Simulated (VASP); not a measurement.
CdTe (space group P3_121): the band gap from VASP (plane waves, PAW) at several levels of theory. Gaps are without spin-orbit coupling. Each level names its cell: its own relaxed one, PBE's, or the starting one. A gap is the smallest over the k-mesh and a band path; hybrids may have named points in place of the path, and GW has the mesh alone.

| level | band gap (eV) |
|---|---|
| PBEsol (own cell) | 0.11 |
| r2SCAN (own cell) | 0.60 |
| HSE06 (PBE cell) | 0.73 |

The cell of the PBEsol (own cell) run:

```cif
data_Cd3Te3
_chemical_formula_sum 'Cd3 Te3'
_space_group_name_H-M_alt 'P 1'
_space_group_IT_number 1
_cell_length_a 4.52139
_cell_length_b 4.52139
_cell_length_c 10.24059
_cell_angle_alpha 90.000
_cell_angle_beta 90.000
_cell_angle_gamma 120.000
loop_
_space_group_symop_operation_xyz
  'x, y, z'
loop_
_atom_site_label
_atom_site_type_symbol
_atom_site_fract_x
_atom_site_fract_y
_atom_site_fract_z
_atom_site_occupancy
Cd1 Cd 0.00000 0.49375 0.66667 1
Cd2 Cd 0.50625 0.50625 0.00000 1
Cd3 Cd 0.49375 0.00000 0.33333 1
Te1 Te 0.00000 0.49703 0.16667 1
Te2 Te 0.50297 0.50297 0.50000 1
Te3 Te 0.49703 0.00000 0.83333 1
```

Only levels that ran to the end are used. Left out are those held back, those with too coarse a band path, GW runs whose mesh misses a band edge, hybrids' fits of cells that aren't cubic and levels without matching references; a question may draw on a part of the rest.

The structure comes from a computed database's CdTe entry (P3_121); how it stands against other phases isn't given here.
